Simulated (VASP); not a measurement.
Here is the system:

```
CELL_PARAMETERS angstrom
      0.00000     3.24509     3.24509
      3.24509     0.00000     3.24509
      3.24509     3.24509     0.00000
ATOMIC_POSITIONS crystal
  Na 0.25000 0.25000 0.25000
  Na 0.75000 0.75000 0.75000
  S  0.00000 0.00000 0.00000
```

Level of theory: r2SCAN meta-GGA, VASP's PBE PAW potentials (set 64) (plane waves; VASP). Settings: 400 eV cut-off, 8×8×8 Γ-centred mesh, Gaussian smearing of 0.010 eV, potentials Na_pv S.

**Question.** Give the direction-averaged independent-particle dielectric function (no local fields, no excitons; a broadening of 0.1 eV leaves a tail below the gap, and fine structure carries the noise of the k-mesh).

**Answer.** 
```json
[
 {"ħω (eV)": "0.00", "ε₁": "3.42", "ε₂": "0.00"},
 {"ħω (eV)": "0.60", "ε₁": "3.44", "ε₂": "0.01"},
 {"ħω (eV)": "1.30", "ε₁": "3.53", "ε₂": "0.02"},
 {"ħω (eV)": "1.90", "ε₁": "3.68", "ε₂": "0.03"},
 {"ħω (eV)": "2.60", "ε₁": "4.00", "ε₂": "0.07"},
 {"ħω (eV)": "3.20", "ε₁": "4.42", "ε₂": "0.36"},
 {"ħω (eV)": "3.90", "ε₁": "4.52", "ε₂": "1.07"},
 {"ħω (eV)": "4.50", "ε₁": "5.99", "ε₂": "2.06"},
 {"ħω (eV)": "5.20", "ε₁": "5.19", "ε₂": "4.64"},
 {"ħω (eV)": "5.90", "ε₁": "3.38", "ε₂": "4.58"},
 {"ħω (eV)": "6.50", "ε₁": "1.94", "ε₂": "2.26"},
 {"ħω (eV)": "7.20", "ε₁": "3.28", "ε₂": "2.87"},
 {"ħω (eV)": "7.80", "ε₁": "1.96", "ε₂": "4.75"},
 {"ħω (eV)": "8.50", "ε₁": "-0.45", "ε₂": "5.62"},
 {"ħω (eV)": "9.10", "ε₁": "-1.96", "ε₂": "3.13"},
 {"ħω (eV)": "9.80", "ε₁": "-1.17", "ε₂": "1.84"},
 {"ħω (eV)": "10.50", "ε₁": "-0.60", "ε₂": "1.09"},
 {"ħω (eV)": "11.10", "ε₁": "-0.42", "ε₂": "0.99"},
 {"ħω (eV)": "11.80", "ε₁": "0.13", "ε₂": "0.67"},
 {"ħω (eV)": "12.40", "ε₁": "0.10", "ε₂": "0.75"},
 {"ħω (eV)": "13.10", "ε₁": "0.30", "ε₂": "0.84"},
 {"ħω (eV)": "13.70", "ε₁": "0.20", "ε₂": "0.75"},
 {"ħω (eV)": "14.40", "ε₁": "-0.13", "ε₂": "0.72"},
 {"ħω (eV)": "15.10", "ε₁": "-0.04", "ε₂": "0.48"}
]
```
ε₂ peaks at 4.6 eV (height 3.2), 5.4 eV (height 5.5), 6.0 eV (height 4.8), 8.2 eV (height 6.2); ε₁(0) averages 3.42, so the electronic refractive index below the gap tends to √3.42 = 1.85.

The compound is Na2S in the antifluorite structure. It was relaxed first.
